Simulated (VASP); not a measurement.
# Adsorption sites of NO on Au(111), part 7 of 7

Where does NO sit on Au(111), and how strongly does it bind?

VASP 6.6.1, plane waves and PAW; the level of theory is named at each step.

So far. Step 11 (Potential and states with the adsorbate, site bridge): The vacuum level lies 5.03 eV above the Fermi level at the upper face; both faces agree, as the slab has next to no dipole.

### Step 13. Going on with the relaxation

Level of this step: RPBE, spin-polarised, with small moments to start from; plane waves and PAW (Au, N, O) (VASP).

File INCAR:

```
SYSTEM = Au12NO
PREC = Normal
ENCUT = 440
EDIFF = 1E-05
NELM = 120
ISMEAR = 1
SIGMA = 0.15
LREAL = Auto
ALGO = Fast
GGA = RP
NBANDS = 96
ISPIN = 2
MAGMOM = 0 0 0 0 0 0 0 0 0 0 0 0 0.6 0.6
LASPH = .TRUE.
LMAXMIX = 4
LORBIT = 11
LWAVE = .FALSE.
LCHARG = .FALSE.
KPAR = 4
IBRION = 2
NSW = 50
ISIF = 2
EDIFFG = -0.03
POTIM = 0.25
MAXMIX = 40
IDIPOL = 3
LDIPOL = .TRUE.
DIPOL = 0.5 0.5 0.533
```

File POSCAR:

```
Au12NO
1.0
    5.9349673561      0.0000000000      0.0000000000
    2.9674836780      5.1398325010      0.0000000000
    0.0000000000      0.0000000000     19.8458805542
Au N O
12 1 1
Selective dynamics
Direct
    0.1666666700      0.1666666700      0.3779121800  F F F
    0.6666666700      0.1666666700      0.3779121800  F F F
    0.1666666700      0.6666666700      0.3779121800  F F F
    0.6666666700      0.6666666700      0.3779121800  F F F
    0.8370026958      0.3314986471      0.5007782095  T T T
    0.3314986471      0.3314986471      0.5007782095  T T T
    0.8333333300      0.8333333300      0.5036295246  T T T
    0.3314986471      0.8370026958      0.5007782095  T T T
    0.9918048247      0.9918048247      0.6262539255  T T T
    0.5163903506      0.9918048247      0.6262539255  T T T
    0.9918048247      0.5163903506      0.6262539255  T T T
    0.5000000000      0.5000000000      0.6186365393  T T T
    0.1666666700      0.1666666700      0.6971608938  T T T
    0.1666666700      0.1666666700      0.7581163076  T T T
```

File KPOINTS:

```
Automatic mesh
0
Gamma
6 6 1
0 0 0
```

PAW data sets: Au, N and O (PBE family, release 64).

Run with:

```sh
$ mpirun -np 4 vasp_std
```

Output:

```text
[... set-up lines as in an earlier step ...]
 entering main loop
       N       E                     dE             d eps       ncg     rms          rms(c)
DAV:   1     0.900566712580E+03    0.90057E+03   -0.57941E+04  2688   0.111E+03
DAV:   2     0.125890647418E+02   -0.88798E+03   -0.80948E+03  3128   0.255E+02
DAV:   3    -0.443803404994E+02   -0.56969E+02   -0.54012E+02  3144   0.605E+01
DAV:   4    -0.455795563227E+02   -0.11992E+01   -0.11900E+01  2960   0.918E+00
[...]
RMM:  23    -0.415120166230E+02   -0.88542E-04   -0.12436E-05  1702   0.883E-03    0.235E-03
RMM:  24    -0.415120464611E+02   -0.29838E-04   -0.63581E-06  1539   0.604E-03    0.207E-03
RMM:  25    -0.415120534458E+02   -0.69848E-05   -0.18967E-06  1174   0.339E-03
   1 F= -.41512053E+02 E0= -.41513080E+02  d E =-.415121E+02  mag=    -0.0001
[... from here on, the cycles between the ionic steps are left out ...]
   2 F= -.41509941E+02 E0= -.41510922E+02  d E =0.211195E-02  mag=    -0.0002
   3 F= -.41512678E+02 E0= -.41513688E+02  d E =-.624087E-03  mag=    -0.0001
[...]
9 F= -.41514503E+02 E0= -.41515330E+02  d E =-.154049E-03  mag=    -0.0009
  11 F= -.41514967E+02 E0= -.41515744E+02  d E =-.464182E-03  mag=    -0.0006
  13 F= -.41514972E+02 E0= -.41515745E+02  d E =-.469254E-03  mag=    -0.0001
  15 F= -.41515106E+02 E0= -.41515866E+02  d E =-.133488E-03  mag=     0.0002
  17 F= -.41515156E+02 E0= -.41515904E+02  d E =-.183726E-03  mag=     0.0003
  19 F= -.41515182E+02 E0= -.41515928E+02  d E =-.240379E-04  mag=     0.0003
  21 F= -.41515278E+02 E0= -.41516004E+02  d E =-.120739E-03  mag=    -0.0019
  23 F= -.41515953E+02 E0= -.41516597E+02  d E =-.795108E-03  mag=     0.0005
  25 F= -.41516069E+02 E0= -.41516700E+02  d E =-.116546E-03  mag=     0.0004
  27 F= -.41516169E+02 E0= -.41516742E+02  d E =-.215960E-03  mag=    -0.0004
  29 F= -.41516197E+02 E0= -.41516784E+02  d E =-.244697E-03  mag=    -0.0001
  31 F= -.41516225E+02 E0= -.41516813E+02  d E =-.228145E-04  mag=    -0.0003
  33 F= -.41516327E+02 E0= -.41516870E+02  d E =-.124052E-03  mag=    -0.0002
  34 F= -.41516400E+02 E0= -.41516928E+02  d E =-.733082E-04  mag=    -0.0004
 trial-energy change:   -0.000073  1 .order   -0.000054   -0.000067   -0.000041
 step:   0.8883(harm=  0.8883)  dis= 0.00345  next Energy=   -41.516412 (dE=-0.852E-04)
 reached required accuracy - stopping structural energy minimisation
```

Elapsed: 24 min, on 4 MPI ranks of Intel Xeon 6975P-C (Granite Rapids), shared host; peak memory 2.9 GiB; 1.6 h of CPU time.

OUTCAR, selected parts (step 13):

```text
  Total       -6.2247627     -6.2247627     -0.0168570      0.0000000      0.0000000      0.0000000
  in kB      -16.4738728    -16.4738728     -0.0446121      0.0000000      0.0000000      0.0000000
  external PRESSURE =     -10.9974526 kB  Pullay stress =       0.0000000 kB

 POSITION                                       TOTAL-FORCE (eV/Angst)
 -----------------------------------------------------------------------------------
      1.48374      0.85664      7.50000        -0.000000     -0.000000     -0.041922
      4.45123      0.85664      7.50000         0.000000     -0.035858      0.009215
      2.96748      3.42656      7.50000        -0.031054      0.017929      0.009215
      5.93497      3.42656      7.50000         0.031054      0.017929      0.009215
      5.95521      1.70159      9.95953        -0.020702      0.011953     -0.003708
      2.94725      1.70159      9.95953         0.020702      0.011953     -0.003708
      7.41871      4.28319     10.02162        -0.000000     -0.000000     -0.004023
      4.45123      4.30656      9.95953         0.000000     -0.023905     -0.003708
      8.82621      5.09582     12.46884         0.005013      0.002894      0.001489
      6.01121      5.09582     12.46884        -0.005013      0.002894      0.001489
      7.41871      2.65795     12.46884         0.000000     -0.005788      0.001489
      4.45123      2.56992     12.30626        -0.000000     -0.000000      0.007779
      1.48374      0.85664     13.85682        -0.000000     -0.000000     -0.005714
      1.48374      0.85664     15.06327        -0.000000     -0.000000      0.022891
 -----------------------------------------------------------------------------------
    total drift:                                0.000032      0.000018     -0.013600

  FREE ENERGIE OF THE ION-ELECTRON SYSTEM (eV)
  ---------------------------------------------------
  free  energy   TOTEN  =       -41.5163999830 eV

  energy  without entropy=      -41.5179849109  energy(sigma->0) =      -41.51692829

 magnetization (x)
# of ion       s       p       d       tot
------------------------------------------
    1        0.000   0.000  -0.000   0.000
    2        0.000   0.000  -0.000   0.000
    3        0.000   0.000  -0.000   0.000
    4        0.000   0.000  -0.000   0.000
    5        0.000   0.000   0.000   0.000
    6        0.000   0.000   0.000   0.000
    7        0.000   0.000   0.000   0.000
    8        0.000   0.000   0.000   0.000
    9       -0.000  -0.000   0.000   0.000
   10       -0.000  -0.000   0.000   0.000
   11       -0.000  -0.000   0.000   0.000
   12        0.000  -0.000   0.000   0.000
   13       -0.000  -0.000   0.000  -0.000
   14        0.000  -0.000   0.000  -0.000
--------------------------------------------------
tot          0.000  -0.000   0.000  -0.000

[... 3 parts as in an earlier step ...]

[... 1 further part left out ...]
[key lines of the parts left out:]
E-fermi :   0.0564
```

Step by step (22 of 34):

```csv
step,energy less that of the first step (eV),largest force (eV/Å)
1,0.0000,0.2804
3,-0.0006,0.0471
4,-0.0009,0.0399
6,-0.0022,0.0550
7,-0.0023,0.0936
9,-0.0024,0.0767
10,-0.0025,0.0402
12,-0.0029,0.1649
14,-0.0030,0.1122
15,-0.0031,0.0818
17,-0.0031,0.0332
18,-0.0031,0.0389
20,-0.0032,0.0302
21,-0.0032,0.0358
23,-0.0039,0.0875
25,-0.0040,0.0545
26,-0.0041,0.0512
28,-0.0041,0.0410
29,-0.0041,0.0694
31,-0.0042,0.0411
32,-0.0042,0.0339
34,-0.0043,0.0242
```

The atoms that moved most (Å):

```csv
atom,dx,dy,dz,length
Au9,-0.003,-0.002,0.040,0.040
Au10,0.003,-0.002,0.040,0.040
Au11,0.000,0.004,0.040,0.040
Au12,0.000,0.000,0.029,0.029
Au7,0.000,0.000,0.027,0.027
Au6,-0.004,-0.002,0.021,0.022
Au5,0.004,-0.002,0.021,0.022
Au8,0.000,0.005,0.021,0.022
```

The relaxed structure:

```
Au N O
1.0
     5.93497    0.00000    0.00000
     2.96748    5.13983    0.00000
     0.00000    0.00000   19.84588
Au N O
12 1 1
Direct
  0.16667 0.16667 0.37791
  0.66667 0.16667 0.37791
  0.16667 0.66667 0.37791
  0.66667 0.66667 0.37791
  0.83788 0.33106 0.50184
  0.33106 0.33106 0.50184
  0.83333 0.83333 0.50497
  0.33106 0.83788 0.50184
  0.99144 0.99144 0.62828
  0.51713 0.99144 0.62828
  0.99144 0.51713 0.62828
  0.50000 0.50000 0.62009
  0.16667 0.16667 0.69822
  0.16667 0.16667 0.75901
```

The run ended after 34 ionic steps, 0.004 eV below its first step, once the forces on the free atoms met EDIFFG = -0.03.

VASP counts the dipole in electrons times Å, so a positive number points the physical dipole along −c.

### Step 14. Potential and states with the adsorbate, site fcc

File INCAR:

```
SYSTEM = Au12NO
PREC = Normal
ENCUT = 440
EDIFF = 1E-06
NELM = 120
ISMEAR = 1
SIGMA = 0.15
LREAL = Auto
ALGO = Fast
GGA = RP
NBANDS = 96
ISPIN = 2
MAGMOM = 0 0 0 0 0 0 0 0 0 0 0 0 0.6 0.6
LASPH = .TRUE.
LMAXMIX = 4
LORBIT = 11
LWAVE = .FALSE.
LCHARG = .FALSE.
KPAR = 4
IDIPOL = 3
LDIPOL = .TRUE.
DIPOL = 0.5 0.5 0.535
LVHAR = .TRUE.
LVACPOTAV = .TRUE.
NEDOS = 1500
```

File POSCAR:

```
Au12NO
1.0
    5.9349673561      0.0000000000      0.0000000000
    2.9674836780      5.1398325010      0.0000000000
    0.0000000000      0.0000000000     19.8458805542
Au N O
12 1 1
Selective dynamics
Direct
    0.1666666700      0.1666666700      0.3779121800  F F F
    0.6666666700      0.1666666700      0.3779121800  F F F
    0.1666666700      0.6666666700      0.3779121800  F F F
    0.6666666700      0.6666666700      0.3779121800  F F F
    0.8378800027      0.3310599936      0.5018438096  T T T
    0.3310599936      0.3310599936      0.5018438096  T T T
    0.8333333300      0.8333333300      0.5049722276  T T T
    0.3310599936      0.8378800027      0.5018438096  T T T
    0.9914361331      0.9914361331      0.6282833556  T T T
    0.5171277339      0.9914361331      0.6282833556  T T T
    0.9914361331      0.5171277339      0.6282833556  T T T
    0.5000000000      0.5000000000      0.6200912313  T T T
    0.1666666700      0.1666666700      0.6982215304  T T T
    0.1666666700      0.1666666700      0.7590123186  T T T
```

KPOINTS is that of step 13.

Run with:

```sh
$ mpirun -np 4 vasp_std
```

Output:

```text
[... set-up lines as in an earlier step ...]
 entering main loop
       N       E                     dE             d eps       ncg     rms          rms(c)
DAV:   1     0.899684377930E+03    0.89968E+03   -0.57933E+04  2688   0.111E+03
DAV:   2     0.134343282854E+02   -0.88625E+03   -0.80757E+03  3104   0.255E+02
DAV:   3    -0.442941554701E+02   -0.57728E+02   -0.54679E+02  3136   0.606E+01
DAV:   4    -0.455391025407E+02   -0.12449E+01   -0.12350E+01  2952   0.931E+00
[...]
RMM:  24    -0.415164048688E+02   -0.20478E-04   -0.42438E-06  2532   0.526E-03    0.207E-03
RMM:  25    -0.415164124866E+02   -0.76178E-05   -0.19326E-06  2354   0.314E-03    0.181E-03
RMM:  26    -0.415164128321E+02   -0.34546E-06   -0.55612E-07  1978   0.203E-03
 [... a notice as in an earlier step ...]

   1 F= -.41516413E+02 E0= -.41516940E+02  d E =0.158245E-02  mag=     0.0001
```

Run time: 3.4 min. Hardware: 4 MPI ranks; peak memory 2.6 GiB; 13 min of CPU time.

OUTCAR, selected parts (step 14):

```text
  Total       -6.2032362     -6.2032362     -0.0069299      0.0000000      0.0000000      0.0000000
  in kB      -16.4169027    -16.4169027     -0.0183399      0.0000000      0.0000000      0.0000000
  external PRESSURE =     -10.9507151 kB  Pullay stress =       0.0000000 kB

 POSITION                                       TOTAL-FORCE (eV/Angst)
 -----------------------------------------------------------------------------------
      1.48374      0.85664      7.50000        -0.000000      0.000000     -0.045683
      4.45123      0.85664      7.50000         0.000000     -0.035839      0.005451
      2.96748      3.42656      7.50000        -0.031037      0.017919      0.005451
      5.93497      3.42656      7.50000         0.031037      0.017919      0.005451
      5.95521      1.70159      9.95953        -0.023509      0.013573     -0.002660
      2.94725      1.70159      9.95953         0.023509      0.013573     -0.002660
      7.41871      4.28319     10.02162        -0.000000      0.000000      0.004807
      4.45123      4.30656      9.95953         0.000000     -0.027145     -0.002660
      8.82621      5.09582     12.46884         0.006150      0.003551      0.003825
      6.01121      5.09582     12.46884        -0.006150      0.003551      0.003825
      7.41871      2.65795     12.46884         0.000000     -0.007102      0.003825
      4.45123      2.56992     12.30626        -0.000000      0.000000      0.005650
      1.48374      0.85664     13.85682        -0.000000     -0.000000     -0.006566
      1.48374      0.85664     15.06327        -0.000000     -0.000000      0.021941
 -----------------------------------------------------------------------------------
    total drift:                                0.000032      0.000018      0.036367

  FREE ENERGIE OF THE ION-ELECTRON SYSTEM (eV)
  ---------------------------------------------------
  free  energy   TOTEN  =       -41.5164128321 eV

  energy  without entropy=      -41.5179952866  energy(sigma->0) =      -41.51694032

 magnetization (x)
# of ion       s       p       d       tot
------------------------------------------
    1       -0.000  -0.000   0.000  -0.000
    2       -0.000  -0.000   0.000  -0.000
    3       -0.000  -0.000   0.000  -0.000
    4       -0.000  -0.000   0.000  -0.000
    5       -0.000  -0.000   0.000  -0.000
    6       -0.000  -0.000   0.000  -0.000
    7       -0.000  -0.000   0.000  -0.000
    8       -0.000  -0.000   0.000  -0.000
    9        0.000  -0.000   0.000   0.000
   10        0.000  -0.000   0.000   0.000
   11        0.000  -0.000   0.000   0.000
   12       -0.000  -0.000   0.000  -0.000
   13        0.000   0.000   0.000   0.000
   14       -0.000  -0.000   0.000  -0.000
--------------------------------------------------
tot         -0.000   0.000   0.000   0.000

[... 2 parts as in an earlier step ...]

[... 1 further part left out ...]
[key lines of the parts left out:]
E-fermi :   0.0571
```

This step gave:

* electronic cycles: 26
* Fermi energy: 0.0571 eV
* dipole moment: 0, 0, 0.03696 e·Å
* vacuum levels: 5.303, 5.081 eV
* work functions of the upper and lower face: 5.246, 5.024 eV

Zero at the Fermi level. Planar average of the electrostatic potential against height:

height (Å), planar average of the electrostatic potential (eV) and a bar from the least value:
```
        0        5.2 ##############################
        1        5.0 ##############################
        2        5.0 ##############################
        3        5.0 ##############################
        4        5.0 ##############################
        5        5.0 ##############################
        6        4.1 #############################
        7      -10.6 #########
        8      -10.8 #########
        9       -0.1 #######################
       10      -18.0 
       11        0.5 ########################
       12      -12.6 #######
       13       -9.2 ###########
       14        1.4 #########################
       15        2.5 ##########################
       16        5.1 ##############################
       17        5.2 ##############################
       18        5.2 ##############################
       19        5.2 ##############################
```

The map of layer states is cut here 0.5 eV above the Fermi level, so it leaves out the states above that.

At the end the adsorbate's closest contact with the slab is N-Au at 2.27 Å, 1.80 Å to the side of the slab's atom, and its lowest atom lies 1.39 Å above the highest atom of the slab.

The vacuum level lies 5.25 eV above the Fermi level at the upper face; the two faces differ by 0.22 eV, the step that the slab's dipole of 0.037 e·Å makes.

VASP counts the dipole in electrons times Å, so a positive number points the physical dipole along −c.

The program found no field-free point at its default tolerance, but its printed level agrees with the flat part of the planar average.

On this mesh the fine structure of the density of states is sampling noise, and high empty states may be cut by the number of bands.

### Step 15. The sites side by side

This step: adsorption sites, RPBE; plane waves and PAW (VASP 6.6.1).

Derived from the runs above.

The site's symmetry is kept, so a site may be a saddle point. All sites:

```csv
site,adsorption energy (eV),height over the top layer (Å),shortest distance to the metal (Å),bond in the molecule (Å),change of the work function (eV),sideways move (Å)
bridge,0.0674,1.61,2.205,1.196,-0.151,0.07
fcc,0.03533,1.429,2.274,1.206,0.0688,0
```

Each adsorption energy is the energy with the adsorbate less the clean slab (-29.579 eV) and the reference (-11.974 eV, free NO).

### Step 16. Summary of results

| Quantity | Value |
| --- | --- |
| bridge start | 0.07 eV |
| fcc start | 0.04 eV |

What this shows: Among the starts that kept their site, NO is lowest at the fcc site of Au(111), at 0.04 eV against free NO; bridge lies 0.03 eV higher. The ontop start did not converge and is missing from the table, so the ranking is incomplete. By its last free energy the ontop run stood roughly at 0.0 eV, on a scale that the smearing term shifts by some hundredths. The two lowest sites are not resolved at this mesh and slab thickness. At that site the work function rises by 0.07 eV from 5.18 eV. The bare lower face moves by -0.15 eV too, a measure of how thin the slab is. The molecule's bond runs from 1.196 Å (bridge) to 1.206 Å (fcc). The lowest energy is zero within the error of this set-up, so no binding is shown. The clean slab ran with reciprocal-space projectors and the cells with the adsorbate with LREAL = Auto, which leaves a small offset in these differences. Symmetry was kept, so any start that stayed on its site may sit on a saddle point. The slab is thin, and zero-point and thermal parts are left out. A relaxation stopped short of its threshold, at a residual force of 0.05 eV/Å, so the energy of that state, where it is used, is an upper bound.

[Lines on the potential files, build, host, timing and source positions are cut from VASP's logs without a mark.]

[Logs are printed without paths, hosts, clocks, repeated set-up lines and the standing remarks that a program may print on its own settings, such as how far it seeks lower states.]

[Hosts, paths, dates, database ids (printed as entryN), source tags and the programs' standing remarks are cut or masked in the printed files.]

[Runs that stopped without an error message from VASP are left out.]

[In band tables of VASP the shares of atoms and orbitals are scaled to a sum of 1 inside the atoms' spheres.]
